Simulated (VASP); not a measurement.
## H2Pb (P-3m1): band edges, masses and strain

Aim: the gap of H2Pb, the masses at its band edges and their response to strain. The cell is generated by rule, not measured, and may not be a known phase.

Main program and level: VASP 6.6.1; LDA; plane waves and PAW (Pb_d, H), in the first sound run; inputs show where later runs differ.

Report form: the programs' logs are mostly left out.

The structure was built from a prototype and need not be the compound's stable phase.

**1. The structure**

Symmetry: P-3m1, No. 164, trigonal system. The conventional cell has a = 3.663 Å, b = 3.663 Å, c = 5.891 Å, α = 90.00°, β = 90.00°, γ = 120.00°. Nearest to Pb lie 6 H at 2.59 Å. H has 3 Pb at 2.59 Å nearest. Farther neighbours are not listed.

Structure file:

```xyz
3
Lattice="3.6628 0.0000 0.0000 -1.8314 3.1721 0.0000 0.0000 0.0000 5.8907" Properties=species:S:1:pos:R:3 pbc="T T T"
Pb    0.0000    0.0000    0.0000
H     0.0000    2.1147    1.4953
H     1.8314    1.0574    4.3953
```

**2. Relaxation of the atoms**

The cell is kept as given; the atoms are relaxed first, so that no residual force shifts the band edges.

File INCAR:

```
SYSTEM = H2Pb
PREC = Accurate
ENCUT = 400
EDIFF = 1E-06
NELM = 100
ISMEAR = 0
SIGMA = 0.02
LREAL = .FALSE.
ALGO = Normal
GGA = CA
NBANDS = 14
LORBIT = 11
LWAVE = .FALSE.
LCHARG = .FALSE.
KPAR = 4
IBRION = 2
NSW = 40
ISIF = 2
EDIFFG = -0.005
```

File POSCAR:

```
H2Pb
1.0
    3.6628128290      0.0000000000      0.0000000000
   -1.8314064140      3.1720889590      0.0000000000
    0.0000000000      0.0000000000      5.8906700000
Pb H
1 2
Direct
    0.0000000000      0.0000000000      0.0000000000
    0.3333333330      0.6666666670      0.2538480000
    0.6666666670      0.3333333330      0.7461520000
```

File KPOINTS:

```
Automatic mesh
0
Gamma
8 8 6
0 0 0
```

PAW data sets: Pb_d and H (LDA family, release 64).

Run with:

```console
mpirun -np 4 vasp_std
```

Wall time 9.6 s (4 MPI ranks of Intel Xeon 6975P-C (Granite Rapids), shared host); peak memory 0.6 GiB.

The k-mesh is coarse for a metal. The run keeps the 12 symmetry operations of its start, so it cannot find a distortion of lower symmetry.

The steps of the relaxation:

```csv
step,energy less that of the first step (eV),largest force (eV/Å)
1,0.0000,0.9011
2,-0.0766,0.8619
3,-0.2853,0.7310
4,-0.5957,0.4334
5,-0.4580,0.6451
6,-0.6797,0.0469
7,-0.6806,0.0035
```

The atoms that moved most (Å):

```csv
atom,dx,dy,dz,length
H2,0.000,0.000,-0.624,0.624
H3,0.000,0.000,0.624,0.624
```

The relaxed structure:

```
Pb H
1.0
     3.66281    0.00000    0.00000
    -1.83141    3.17209    0.00000
     0.00000    0.00000    5.89067
Pb H
1 2
Cartesian
  0.0000 0.0000 0.0000
  0.0000 2.1147 0.8714
  1.8314 1.0574 5.0193
```

This step gave:

```
SCF cycles              : 52
electrons               : 16
bands                   : 14
irreducible k-points    : 50
symmetry operations     : 12
free energy (TOTEN)     : -9.443 eV
energy at zero smearing : -9.443 eV
Fermi energy            : 1.833 eV
pressure                : -1.263 GPa
metallic                : yes
```

The relaxation ends 227 meV an atom lower, with a largest force of 0.0035 eV/Å.

**3. Bands on a dense mesh**

A dense even mesh and a path are solved together, since either alone can miss a band edge.

Changes to INCAR since step 2:

```diff
@@ -10,3 +10,3 @@
 GGA = CA
-NBANDS = 14
+NBANDS = 21
 LORBIT = 11
@@ -15,5 +15,2 @@
 KPAR = 4
-IBRION = 2
-NSW = 40
 ISIF = 2
-EDIFFG = -0.005
```

File POSCAR:

```
H2Pb
1.0
    3.6628128290      0.0000000000      0.0000000000
   -1.8314064140      3.1720889590      0.0000000000
    0.0000000000      0.0000000000      5.8906700000
Pb H
1 2
Direct
    0.0000000000      0.0000000000      0.0000000000
    0.3333333330      0.6666666670      0.1479309263
    0.6666666670      0.3333333330      0.8520690737
```

File KPOINTS:

```
Automatic mesh
0
Gamma
12 12 8
0 0 0
```

File KPOINTS_OPT:

```
Line mode
24
Line-mode
Reciprocal
  0.00000000   0.00000000   0.00000000 GAMMA
  0.50000000   0.00000000   0.00000000 M

  0.50000000   0.00000000   0.00000000 M
  0.33333333   0.33333333   0.00000000 K

  0.33333333   0.33333333   0.00000000 K
  0.00000000   0.00000000   0.00000000 GAMMA

  0.00000000   0.00000000   0.00000000 GAMMA
  0.00000000   0.00000000   0.50000000 A

  0.00000000   0.00000000   0.50000000 A
  0.50000000   0.00000000   0.50000000 L

  0.50000000   0.00000000   0.50000000 L
  0.33333333   0.33333333   0.50000000 H

  0.33333333   0.33333333   0.50000000 H
  0.00000000   0.00000000   0.50000000 A

  0.50000000   0.00000000   0.50000000 L
  0.50000000   0.00000000   0.00000000 M

  0.33333333   0.33333333   0.00000000 K
  0.33333333   0.33333333   0.50000000 H
```

Run with:

```console
mpirun -np 4 vasp_std
```

Elapsed: 16 s, on 4 MPI ranks; peak memory 1.1 GiB.

Numbers from this step:

| Item | Value |
| --- | --- |
| SCF cycles | 13 |
| bands | 21 |
| irreducible k-points | 131 |
| free energy (TOTEN) | -9.428 eV |
| energy at zero smearing | -9.428 eV |
| Fermi energy | 1.795 eV |
| pressure | -0.8617 GPa |

Electronic bands along the path, in eV, zero at the Fermi level; # counts the bands kept:

```csv
point,#1,#2,#3,#4,#5,#6,#7
Γ,-11.45,-4.29,1.31,3.22,3.41,4.72,4.72
0.48 of the way,-10.60,-3.67,-1.57,2.01,2.76,3.13,6.15
M,-8.48,-6.22,-1.37,0.29,1.98,5.17,5.22
0.48 of the way,-8.28,-5.89,-2.75,0.58,2.14,4.65,5.68
K,-7.88,-4.87,-4.87,1.17,2.78,2.78,6.59
0.52 of the way,-10.32,-3.46,-2.22,0.81,2.86,4.51,5.18
Γ,-11.45,-4.29,1.31,3.22,3.41,4.72,4.72
0.48 of the way,-11.44,-4.45,1.72,2.88,4.09,4.73,4.73
A,-11.42,-4.61,2.37,2.46,4.75,4.75,5.67
0.52 of the way,-10.42,-3.86,-1.96,1.58,3.00,5.09,5.96
L,-8.46,-6.19,-1.49,-0.16,2.01,4.34,5.73
0.48 of the way,-8.26,-5.86,-2.77,0.12,1.78,4.31,6.26
H,-7.87,-4.84,-4.84,0.72,2.31,2.31,8.60
0.48 of the way,-10.08,-3.59,-2.63,0.27,4.21,4.51,5.64
A,-11.42,-4.61,2.37,2.46,4.75,4.75,5.67
jump to L,-8.46,-6.19,-1.49,-0.16,2.01,4.34,5.73
0.48 of the way,-8.47,-6.20,-1.44,0.03,2.00,4.52,5.80
M,-8.48,-6.22,-1.37,0.29,1.98,5.17,5.22
jump to K,-7.88,-4.87,-4.87,1.17,2.78,2.78,6.59
0.48 of the way,-7.88,-4.85,-4.85,0.94,2.54,2.54,7.40
H,-7.87,-4.84,-4.84,0.72,2.31,2.31,8.60
```

Of the projections kept (Pb, H), the largest for each band there; the rest of the weight can lie on other orbitals:

```csv
point,#1,#2,#3,#4,#5,#6,#7
Γ,Pb 0.87,H 0.58,Pb 0.67,H 0.60,H 0.60,Pb 0.99,Pb 0.99
M,Pb 0.96,Pb 0.51,H 0.71,Pb 0.93,Pb 0.97,Pb 0.97,Pb 0.75
K,Pb 1.00,H 0.52,H 0.52,Pb 0.99,Pb 0.56,Pb 0.56,Pb 1.00
Γ,Pb 0.87,H 0.58,Pb 0.67,H 0.60,H 0.60,Pb 0.99,Pb 0.99
A,Pb 0.87,H 0.56,Pb 0.50,H 0.89,Pb 0.99,Pb 0.99,Pb 0.91
L,Pb 0.96,Pb 0.51,H 0.72,Pb 0.94,Pb 0.97,Pb 0.77,Pb 0.54
```

Of the bands kept, 2 cross the Fermi level on this path.

**4. Bands with spin-orbit coupling**

This step: LDA, spin-orbit coupling; plane waves and PAW (Pb_d, H); invented cell (VASP 6.6.1).

Spin-orbit coupling can split and shift the band edges, more so for heavy elements, so the bands are solved again with spinors.

Changes to INCAR since step 3:

```diff
@@ -10,3 +10,8 @@
 GGA = CA
-NBANDS = 21
+LNONCOLLINEAR = .TRUE.
+MAGMOM = 0 0 0 0 0 0 0 0 0
+NBANDS = 28
+GGA_COMPAT = .FALSE.
+LASPH = .TRUE.
+LSORBIT = .TRUE.
 LORBIT = 11
```

POSCAR is that of step 3.

File KPOINTS:

```
Automatic mesh
0
Gamma
8 8 6
0 0 0
```

Changes to KPOINTS_OPT since step 3:

```diff
@@ -1,3 +1,3 @@
 Line mode
-24
+16
 Line-mode
```

Run with:

```console
mpirun -np 4 vasp_ncl
```

Elapsed: 28 s, on 4 MPI ranks; peak memory 1.3 GiB.

LASPH is on here and off in scalar runs of this session, so a comparison with those holds both changes.

This step gave:

- bands: 28
- irreducible k-points: 50
- free energy (TOTEN): -9.904 eV
- energy at zero smearing: -9.904 eV
- Fermi energy: 1.719 eV
- pressure: -1.497 GPa

The spin moment in the PAW sphere vanishes on all atoms.

On-site spin-orbit energy by atom:

```csv
atom,on-site spin-orbit energy (eV)
Pb1,-0.963
H2,0.000
H3,0.000
```

Electronic bands along the path, in eV, zero at the Fermi level; # counts the bands kept:

```csv
point,#5,#6,#7,#8,#9,#10,#11,#12
Γ,1.38,1.38,2.95,2.95,3.27,3.27,4.21,4.21
0.53 of the way,-1.97,-1.97,1.69,1.69,2.87,2.87,3.15,3.15
M,-1.34,-1.34,0.13,0.13,2.11,2.11,5.26,5.26
0.47 of the way,-2.69,-2.69,0.47,0.47,2.24,2.24,4.76,4.76
K,-4.67,-4.67,1.06,1.06,2.75,2.75,3.03,3.03
0.47 of the way,-2.73,-2.73,0.48,0.48,3.16,3.16,4.33,4.33
Γ,1.38,1.38,2.95,2.95,3.27,3.27,4.21,4.21
0.47 of the way,1.77,1.77,2.79,2.79,3.43,3.43,4.54,4.54
A,2.42,2.42,2.44,2.44,3.55,3.55,5.66,5.66
0.53 of the way,-2.04,-2.04,1.49,1.49,2.90,2.90,5.14,5.14
L,-1.46,-1.46,-0.26,-0.26,2.07,2.07,4.42,4.42
0.47 of the way,-2.71,-2.71,0.06,0.06,1.86,1.86,4.41,4.41
H,-4.65,-4.65,0.65,0.65,2.27,2.27,2.53,2.53
0.47 of the way,-2.72,-2.72,0.20,0.20,3.90,3.90,4.72,4.72
A,2.42,2.42,2.44,2.44,3.55,3.55,5.66,5.66
jump to L,-1.46,-1.46,-0.26,-0.26,2.07,2.07,4.42,4.42
0.47 of the way,-1.41,-1.41,-0.10,-0.10,2.08,2.08,4.60,4.60
M,-1.34,-1.34,0.13,0.13,2.11,2.11,5.26,5.26
jump to K,-4.67,-4.67,1.06,1.06,2.75,2.75,3.03,3.03
0.47 of the way,-4.66,-4.66,0.86,0.86,2.52,2.52,2.79,2.79
H,-4.65,-4.65,0.65,0.65,2.27,2.27,2.53,2.53
```

Of the projections kept (Pb, H), the largest for each band there; the rest of the weight can lie on other orbitals:

```csv
point,#5,#6,#7,#8,#9,#10,#11,#12
Γ,Pb 0.67,Pb 0.67,Pb 0.69,Pb 0.69,H 0.60,H 0.60,Pb 0.85,Pb 0.85
M,H 0.71,H 0.71,Pb 0.93,Pb 0.93,Pb 0.96,Pb 0.96,Pb 0.97,Pb 0.97
K,H 0.55,H 0.55,Pb 0.93,Pb 0.93,Pb 0.61,Pb 0.61,Pb 0.58,Pb 0.58
Γ,Pb 0.67,Pb 0.67,Pb 0.69,Pb 0.69,H 0.60,H 0.60,Pb 0.85,Pb 0.85
A,Pb 0.50,Pb 0.50,H 0.76,H 0.76,Pb 0.99,Pb 0.99,Pb 0.98,Pb 0.98
L,H 0.71,H 0.71,Pb 0.93,Pb 0.93,Pb 0.96,Pb 0.96,Pb 0.77,Pb 0.77
```

**5. Orbitals for bands with HSE06**

This step: PBE; plane waves and PAW (Pb_d, H); invented cell (VASP 6.6.1).

The hybrid starts from PBE orbitals, which saves many expensive cycles.

File INCAR:

```
SYSTEM = H2Pb
PREC = Accurate
ENCUT = 400
EDIFF = 1E-05
NELM = 100
ISMEAR = 0
SIGMA = 0.02
LREAL = .FALSE.
ALGO = Normal
GGA = PE
NBANDS = 14
LORBIT = 11
LWAVE = .TRUE.
LCHARG = .FALSE.
KPAR = 4
```

POSCAR is that of step 4.

File KPOINTS:

```
Automatic mesh
0
Gamma
4 4 4
0 0 0
```

Run with:

```console
mpirun -np 4 vasp_std
```

The job ended after 1.6 s (4 MPI ranks; peak memory 0.58 GiB; 5 s of CPU time).

The PAW data sets were made with LDA, a small mismatch for this functional.

Numbers from this step:

```
SCF cycles              : 12
bands                   : 14
irreducible k-points    : 13
free energy (TOTEN)     : -9.083 eV
energy at zero smearing : -9.083 eV
Fermi energy            : 2.105 eV
pressure                : 1.411 GPa
```

Force by atom:

```csv
atom,x (eV/Å),y (eV/Å),z (eV/Å),size
Pb1,0.0000,0.0000,0.0000,0.0000
H2,0.0000,0.0000,0.0767,0.0767
H3,0.0000,0.0000,-0.0767,0.0767
```

**6. Bands with HSE06**

This step: HSE06; plane waves and PAW (Pb_d, H); invented cell (VASP 6.6.1).

A quarter of screened exact exchange corrects much of the semilocal gap error; its cost forces a coarser mesh.

File INCAR:

```
SYSTEM = H2Pb
PREC = Accurate
ENCUT = 400
EDIFF = 1E-06
NELM = 100
ISMEAR = 0
SIGMA = 0.02
LREAL = .FALSE.
ALGO = Normal
LHFCALC = .TRUE.
AEXX = 0.25
GGA = PE
HFSCREEN = 0.2
LASPH = .TRUE.
NBANDS = 14
PRECFOCK = Fast
LORBIT = 11
LWAVE = .FALSE.
LCHARG = .FALSE.
KPAR = 4
ISIF = 2
```

POSCAR is that of step 5.

KPOINTS is that of step 5.

Changes to KPOINTS_OPT since step 4:

```diff
@@ -1,3 +1,3 @@
 Line mode
-16
+8
 Line-mode
```

The run starts from files that an earlier step left in the folder.

Run with:

```console
mpirun -np 4 vasp_std
```

It took 2.2 min on 4 MPI ranks; peak memory 1.2 GiB; 8.9 min of CPU time.

The k-mesh is coarse for exact exchange; levels may shift by about 0.1 eV on a finer one.

Numbers from this step:

* SCF cycles: 9
* free energy (TOTEN): -10.53 eV
* energy at zero smearing: -10.53 eV
* Fermi energy: 2.249 eV
* pressure: 0.9710 GPa

Electronic bands along the path, in eV, zero at the Fermi level; # counts the bands kept:

```csv
point,#1,#2,#3,#4,#5,#6,#7
Γ,-12.87,-5.22,1.38,3.34,3.80,5.20,5.20
0.43 of the way,-12.11,-4.63,-1.44,2.34,2.91,3.71,6.67
M,-9.44,-7.33,-2.08,0.47,2.28,5.50,5.53
0.57 of the way,-9.10,-6.82,-3.98,0.91,2.43,4.65,6.09
K,-8.70,-5.85,-5.85,1.44,3.01,3.01,6.88
0.57 of the way,-11.85,-4.46,-2.09,1.34,2.87,5.00,5.81
Γ,-12.87,-5.22,1.38,3.34,3.80,5.20,5.20
0.43 of the way,-12.86,-5.35,1.72,3.09,4.33,5.22,5.22
A,-12.84,-5.53,2.39,2.69,5.24,5.24,6.10
0.57 of the way,-11.48,-4.76,-2.72,1.49,3.16,5.39,6.41
L,-9.42,-7.30,-2.21,-0.06,2.32,4.64,6.22
0.57 of the way,-9.07,-6.78,-3.99,0.38,1.99,4.21,7.21
H,-8.68,-5.82,-5.82,0.92,2.50,2.50,9.04
0.57 of the way,-11.82,-4.71,-2.04,0.99,4.66,5.24,5.99
A,-12.84,-5.53,2.39,2.69,5.24,5.24,6.10
jump to L,-9.42,-7.30,-2.21,-0.06,2.32,4.64,6.22
0.43 of the way,-9.43,-7.32,-2.16,0.13,2.30,4.79,6.28
M,-9.44,-7.33,-2.08,0.47,2.28,5.50,5.53
jump to K,-8.70,-5.85,-5.85,1.44,3.01,3.01,6.88
0.43 of the way,-8.69,-5.84,-5.84,1.22,2.79,2.79,7.61
H,-8.68,-5.82,-5.82,0.92,2.50,2.50,9.04
```

Of the projections kept (Pb, H), the largest for each band there; the rest of the weight can lie on other orbitals:

```csv
point,#1,#2,#3,#4,#5,#6,#7
Γ,Pb 0.86,H 0.61,Pb 0.67,H 0.58,H 0.57,Pb 0.99,Pb 0.99
M,Pb 0.96,H 0.51,H 0.69,Pb 0.94,Pb 0.97,Pb 0.98,Pb 0.79
K,Pb 1.00,H 0.54,H 0.54,Pb 0.99,Pb 0.60,Pb 0.60,Pb 1.00
Γ,Pb 0.86,H 0.61,Pb 0.67,H 0.58,H 0.57,Pb 0.99,Pb 0.99
A,Pb 0.86,H 0.60,Pb 0.53,H 0.88,Pb 0.99,Pb 0.99,Pb 0.90
L,Pb 0.96,H 0.51,H 0.69,Pb 0.94,Pb 0.97,Pb 0.77,Pb 0.56
```

**7. Results**

```yaml
gap_lda: none
gap_with_spin_orbit_coupling: none
gap_hse06_without_spin_orbit_coupling: none
```

At this level the bands overlap or touch. Masses were not obtained, since there is no gap at this level. The strain response was not obtained, since there is no gap at this level.

[Lines on the potential files, build, host, timing and source positions are cut from VASP's logs without a mark.]

[Logs are printed without paths, hosts, clocks, repeated set-up lines and the standing remarks that a program may print on its own settings, such as how far it seeks lower states.]

[Hosts, paths, dates, database ids (printed as entryN), source tags and the programs' standing remarks are cut or masked in the printed files.]

[In band tables of VASP the shares of atoms and orbitals are scaled to a sum of 1 inside the atoms' spheres.]
